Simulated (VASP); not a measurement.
# Cl in VASP: notebook, part 2 of 2

VASP 6.6.1. The steps go on from the part before.

### Step 3. Relaxation of the atoms, PBE+D3(BJ)

INCAR

```
SYSTEM = Cl
PREC = Accurate
ENCUT = 520
EDIFF = 1E-6
ISMEAR = -1
SIGMA = 0.02
LREAL = Auto
LASPH = .True.
NELM = 60
ALGO = Normal
ISIF = 2
LWAVE = .False.
LCHARG = .False.
GGA = PE
IVDW = 12
IBRION = 2
NSW = 35
EDIFFG = -0.3
```

KPOINTS

```
Automatic mesh
0
Gamma
  1 1 1
  0 0 0
```

POSCAR

```
Cl
1.0
    8.4343270000      0.0000000000      0.0000000000
    0.0000000000      8.4343270000      0.0000000000
    0.0000000000      0.0000000000      8.4343270000
Cl
16
Direct
    0.3320224000      0.0819326000      0.8450586000
    0.4853064000      0.2024144000      0.7069708000
    0.8950310000      0.8705427000      0.7606236000
    0.6800816000      0.8284423000      0.8560406000
    0.9676871000      0.3672670000      0.6838896000
    0.9939316000      0.3682371000      0.4464231000
    0.6095986000     -0.0075152000      0.4333235000
    0.6619601000      0.0101121000      0.2008850000
    0.1814417000      0.9985141000      0.4292772000
    0.2314381000      0.9072507000      0.2142157000
    0.8284623000      0.5347454000      0.0385952000
    0.6069102000      0.5028979000      0.1221445000
    0.2446183000      0.6429757000      0.8743967000
    0.3253785000      0.6966070000      0.6560356000
    0.2895095000      0.3490113000      0.2329174000
    0.4613428000      0.2780979000      0.3829997000
```

Potentials or basis: VASP PAW PBE potentials, release 64 (Cl).

Command:

```console
$ cat potpaw_PBE.64/Cl/POTCAR > POTCAR
$ mpirun -np 1 vasp_gam > vasp.out
```

It took 16 min on 1 thread of Oxide Virtual Turin-like, shared host; peak memory 0.56 GiB.

It converged, with:

- Free energy: -30.9846 eV
- Energy gained by relaxing: 75.5 meV/atom
- Ionic steps: 18
- Pressure after relaxing: -0.3 GPa
- Largest force after relaxing: 0.284 eV/Å
- Dispersion energy per atom: -0.109 eV

Forces in eV/Å, atoms in the order of the input:
```
Cl   0.051 -0.002 -0.089
Cl  -0.141  0.134 -0.116
Cl   0.213 -0.058  0.132
Cl   0.055 -0.009 -0.007
Cl   0.060  0.116  0.057
Cl  -0.221  0.075 -0.046
Cl  -0.238  0.048  0.022
Cl   0.046 -0.070 -0.158
Cl  -0.076 -0.030  0.025
Cl   0.045  0.026  0.029
Cl   0.230 -0.167  0.004
Cl   0.024 -0.142  0.142
Cl   0.000  0.168 -0.224
Cl  -0.020 -0.111  0.093
Cl  -0.122  0.023 -0.101
Cl   0.095 -0.001  0.235
```

Stress tensor (GPa, compression positive):
```
-0.24 -0.08 -0.05
-0.08 -0.02 -0.13
-0.05 -0.13 -0.64
```

The path:
```
step  energy change (eV)  largest force (eV/Å)  pressure (GPa)
   1              0.0000                1.1922            0.29
   2             -0.1693                1.0384            1.05
   3             -0.1744                1.2081            1.22
   4             -0.3157                0.9616            0.97
   5             -0.6045                0.3486            0.26
   6             -0.7134                1.1861           -0.94
   7             -0.7364                0.8975           -0.64
   8             -0.8360                0.4639           -0.35
   9             -0.8839                0.4714            0.06
  10             -0.9185                0.3157           -0.04
  11             -0.9696                0.6552           -0.37
  12             -0.9897                0.5965           -0.41
  13             -1.0394                0.4542           -0.53
  14             -1.0766                0.8053           -0.84
  15             -1.1089                0.7189           -0.76
  16             -1.1520                0.7824           -0.57
  17             -1.1914                0.4917           -0.45
  18             -1.2073                0.2842           -0.30
```

Final structure:
```cif
data_structure
_symmetry_space_group_name_H-M 'P 1'
_symmetry_Int_Tables_number 1
_cell_length_a 8.4343
_cell_length_b 8.4343
_cell_length_c 8.4343
_cell_angle_alpha 90.000
_cell_angle_beta 90.000
_cell_angle_gamma 90.000
_cell_volume 600.00
loop_
_atom_site_label
_atom_site_type_symbol
_atom_site_fract_x
_atom_site_fract_y
_atom_site_fract_z
_atom_site_occupancy
Cl1 Cl 0.31311 0.07135 0.86215 1
Cl2 Cl 0.48536 0.23073 0.82892 1
Cl3 Cl 0.91247 0.86747 0.77207 1
Cl4 Cl 0.67956 0.89315 0.80277 1
Cl5 Cl 0.92132 0.37219 0.70158 1
Cl6 Cl 0.95227 0.39248 0.46564 1
Cl7 Cl 0.69315 0.90518 0.43657 1
Cl8 Cl 0.69438 0.93918 0.19914 1
Cl9 Cl 0.13791 0.96855 0.41440 1
Cl10 Cl 0.22940 0.88810 0.21154 1
Cl11 Cl 0.88714 0.49073 0.07535 1
Cl12 Cl 0.65101 0.52341 0.05491 1
Cl13 Cl 0.27388 0.64922 0.90394 1
Cl14 Cl 0.30355 0.66415 0.66768 1
Cl15 Cl 0.30443 0.43077 0.13631 1
Cl16 Cl 0.35577 0.34487 0.35083 1
```

Levels at points of the mesh, in eV from the Fermi level:
| k point | band 54 | band 55 | band 56 | band 57 | band 58 | band 59 |
| --- | --- | --- | --- | --- | --- | --- |
| (0.00, 0.00, 0.00) | -0.68 | -0.67 | -0.56 | 1.29 | 1.73 | 1.97 |

Caveat: the k points lie up to 0.74 Å⁻¹ apart; the relaxation stopped at a loose force limit of 0.3 eV/Å, so its end isn't a converged minimum.

### Step 4. Molecular dynamics, PBE+D3(BJ)

INCAR

```
SYSTEM = Cl
  PREC = Accurate
  ENCUT = 520
  EDIFF = 1E-5
  ISMEAR = -1
  SIGMA = 0.02
  LREAL = Auto
  LASPH = .True.
  NELM = 100
  ALGO = Normal
  ISIF = 2
  LWAVE = .False.
  LCHARG = .False.
  GGA = PE
  IVDW = 12
  NBANDS = 70
  IBRION = 0
  NSW = 40
  POTIM = 2.0
  TEBEG = 350.0
  TEEND = 350.0
  ISYM = 0
  NELMIN = 4
  RANDOM_SEED = 740745 0 0
  MDALGO = 3
  LANGEVIN_GAMMA = 20
```

KPOINTS

```
regular mesh
0
Gamma
  1 1 1
  0 0 0
```

POSCAR

```
Cl
1.0
    8.4343270000      0.0000000000      0.0000000000
    0.0000000000      8.4343270000      0.0000000000
    0.0000000000      0.0000000000      8.4343270000
Cl
16
Direct
    0.3310788300      0.0546562500      0.7466431900
    0.3404728200      0.2989603900      0.7383837300
    0.9428104100      0.9769179900      0.7967315300
    0.7005804100      0.9725329800      0.7997847000
    0.9292527600      0.4260412200      0.7261750500
    0.9354445800      0.4231920400      0.4820370000
    0.6707797500     -0.0471508500      0.4368314300
    0.6732027300     -0.0501392700      0.1933242400
    0.1424370300      0.8713655300      0.4182949200
    0.1736681000      0.8501728000      0.1814608500
    0.9362361900      0.4032048700      0.1093103200
    0.6916157800      0.3867911800      0.1066192000
    0.3212478500      0.6949504900      0.9357386900
    0.3123021300      0.6977703900      0.6928061100
    0.3450644600      0.3469751800      0.1381036700
    0.3485263700      0.3252918200      0.3815521900
```

Command:

```console
$ cat potpaw_PBE.64/Cl/POTCAR > POTCAR
$ mpirun -np 1 vasp_gam > vasp.out
```

Wall time 23 min (1 thread of Oxide Virtual Turin-like, shared host); peak memory 0.6 GiB.

It converged, with:

- Dispersion energy per atom: -0.108 eV

The path:
```csv
step,potential energy change (eV),largest force (eV/Å),pressure (GPa),volume (Å³),temperature (K)
1,0.0000,0.2433,-1.77,600.00,344
2,-0.0019,0.2404,-1.75,600.00,324
3,0.0021,0.3307,-1.73,600.00,315
4,0.0111,0.4269,-1.71,600.00,326
5,0.0197,0.4901,-1.65,600.00,327
6,0.0325,0.6987,-1.56,600.00,320
7,0.0499,0.8940,-1.48,600.00,323
8,0.0701,1.0946,-1.37,600.00,322
9,0.0986,1.3404,-1.27,600.00,283
10,0.1243,1.5237,-1.20,600.00,222
11,0.1389,1.6134,-1.15,600.00,207
12,0.1452,1.6222,-1.14,600.00,224
13,0.1430,1.5668,-1.16,600.00,222
14,0.1400,1.4579,-1.20,600.00,205
15,0.1359,1.3395,-1.23,600.00,204
16,0.1281,1.1473,-1.29,600.00,210
17,0.1231,0.9771,-1.36,600.00,226
18,0.1231,0.8128,-1.43,600.00,255
19,0.1220,0.6662,-1.52,600.00,275
20,0.1268,0.5312,-1.61,600.00,303
21,0.1386,0.5098,-1.69,600.00,336
22,0.1607,0.5750,-1.75,600.00,316
23,0.1835,0.6215,-1.76,600.00,293
24,0.2105,0.7586,-1.76,600.00,281
25,0.2445,0.9681,-1.74,600.00,264
26,0.2795,1.1835,-1.72,600.00,251
27,0.3175,1.3908,-1.70,600.00,273
28,0.3572,1.5807,-1.70,600.00,280
29,0.3947,1.6769,-1.72,600.00,275
30,0.4277,1.7790,-1.70,600.00,276
31,0.4507,1.7866,-1.70,600.00,281
32,0.4574,1.6774,-1.72,600.00,325
33,0.4481,1.4461,-1.73,600.00,355
34,0.4264,1.1690,-1.74,600.00,364
35,0.3999,0.9962,-1.72,600.00,371
36,0.3728,0.9470,-1.69,600.00,380
37,0.3535,0.9238,-1.65,600.00,390
38,0.3366,0.8897,-1.59,600.00,388
39,0.3309,0.8745,-1.52,600.00,342
40,0.3311,0.8582,-1.45,600.00,298
```

Caveat: the k points lie up to 0.74 Å⁻¹ apart.

### Step 5. Molecular dynamics, PBE+D3(BJ)

INCAR

```
SYSTEM = Cl
PREC = Accurate ; ENCUT = 520
EDIFF = 1E-5 ; ISMEAR = -1
SIGMA = 0.02 ; LREAL = Auto
LASPH = .True. ; NELM = 100
ALGO = Normal ; ISIF = 2
LWAVE = .False. ; LCHARG = .True.
GGA = PE ; IVDW = 12
IBRION = 0 ; NSW = 40
POTIM = 12.0 ; TEBEG = 350.0
TEEND = 350.0 ; ISYM = 0
NELMIN = 4 ; RANDOM_SEED = 204482 0 0
MDALGO = 1 ; ANDERSEN_PROB = 0.0
```

KPOINTS is that of step 4.

POSCAR

```
Cl
1.0
    8.4343270000      0.0000000000      0.0000000000
    0.0000000000      8.4343270000      0.0000000000
    0.0000000000      0.0000000000      8.4343270000
Cl
16
Direct
    0.3751052900      0.0379612000      0.7462825700
    0.3593193200      0.2793728200      0.7505154500
    0.9225939100      0.9376655900      0.8411765700
    0.6786556200      0.9284374500      0.8388288900
    0.9190294300      0.4428687600      0.6951641900
    0.9120830700      0.4338939300      0.4543817100
    0.6537101200     -0.0162267500      0.4540603300
    0.7171915100     -0.0445921200      0.2304799000
    0.1680063200      0.8218151700      0.4599012300
    0.1544991800      0.7979170300      0.2222163300
    0.9360382000      0.4075121000      0.0932218000
    0.6891819400      0.3695161900      0.0767096300
    0.3586444300      0.7083813300      0.9666309900
    0.3292118900      0.6849239000      0.7203122000
    0.3493724300      0.2884246300      0.1464719100
    0.3594400100      0.2993155200      0.3927829700
```

Command:

```console
$ cat potpaw_PBE.64/Cl/POTCAR > POTCAR
$ mpirun -np 1 vasp_gam > vasp.out
```

Run time: 28 min. Hardware: 1 thread of Oxide Virtual Turin-like, shared host; peak memory 0.6 GiB.

Results (log left out):

```yaml
Dispersion_energy_per_atom: -0.109 eV
```

Step by step:
```tsv
step	potential energy change (eV)	largest force (eV/Å)	pressure (GPa)	volume (Å³)	temperature (K)
1	0.0000	1.0572	-1.40	600.00	350
2	0.0360	1.6993	-1.24	600.00	330
3	0.1455	1.7846	-0.75	600.00	295
4	-0.0791	0.7546	-0.79	600.00	378
5	0.0025	1.9209	-0.81	600.00	354
6	0.1225	1.2563	-1.07	600.00	297
7	0.0987	1.1306	-1.48	600.00	305
8	0.0497	1.1707	-1.39	600.00	325
9	0.1019	1.6042	-0.65	600.00	306
10	0.0397	1.5547	-0.21	600.00	336
11	-0.0965	0.9957	-0.59	600.00	392
12	0.0031	1.2688	-1.23	600.00	359
13	-0.0110	1.2548	-1.83	600.00	364
14	-0.1243	1.0308	-1.79	600.00	412
15	-0.0591	1.5694	-0.93	600.00	386
16	-0.0687	1.3437	-0.40	600.00	393
17	-0.1483	0.7492	-0.73	600.00	418
18	0.0731	1.1000	-1.19	600.00	325
19	0.1321	1.1365	-1.64	600.00	289
20	0.1247	1.1833	-1.43	600.00	284
21	0.2576	1.4537	-0.49	600.00	228
22	0.1950	1.2547	-0.05	600.00	251
23	0.1159	1.4848	-0.42	600.00	290
24	0.1438	1.2846	-1.15	600.00	285
25	0.0467	1.0472	-1.80	600.00	331
26	-0.0489	1.1347	-1.64	600.00	374
27	0.0095	1.4106	-0.77	600.00	356
28	-0.0661	1.2795	-0.43	600.00	385
29	-0.0855	1.2362	-0.82	600.00	393
30	0.0563	1.2172	-1.34	600.00	332
31	0.0661	1.1431	-1.60	600.00	325
32	-0.0052	0.9622	-1.20	600.00	351
33	0.1105	1.3976	-0.40	600.00	304
34	0.0686	1.4459	-0.48	600.00	326
35	-0.0944	0.9328	-1.39	600.00	394
36	0.0116	1.2577	-1.85	600.00	358
37	-0.0444	1.0660	-1.81	600.00	384
38	-0.1727	1.0131	-1.23	600.00	433
39	-0.0096	1.5535	-0.44	600.00	372
40	-0.0662	1.2909	-0.76	600.00	388
```

Caveat: the k points lie up to 0.74 Å⁻¹ apart.

### Step 6. The runs side by side

| task | cell | pressure (GPa) | largest force (eV/Å) |
| --- | --- | --- | --- |
| single point | as given, atomic positions A | -2.0 | 1.30 |
| relaxation of the atoms | atoms relaxed, atomic positions B | -0.3 | 0.28 |
| molecular dynamics | as given, atomic positions C | - | - |
| molecular dynamics | as given, atomic positions D | - | - |

Alike in all rows: level PBE+D3(BJ); potentials or basis VASP PAW PBE potentials, release 64 (Cl); no spin polarisation; k mesh 1 × 1 × 1; cutoff (eV) 520; smearing fermi-dirac 0.02 eV.

Caveats: all runs use coarse meshes; the atoms stand as in a frame of molecular dynamics (at least some runs); the relaxation stopped at a loose force limit of 0.3 eV/Å, so its end isn't a converged minimum (at least some runs).

Absolute energies hang on the potentials; compare differences alone.
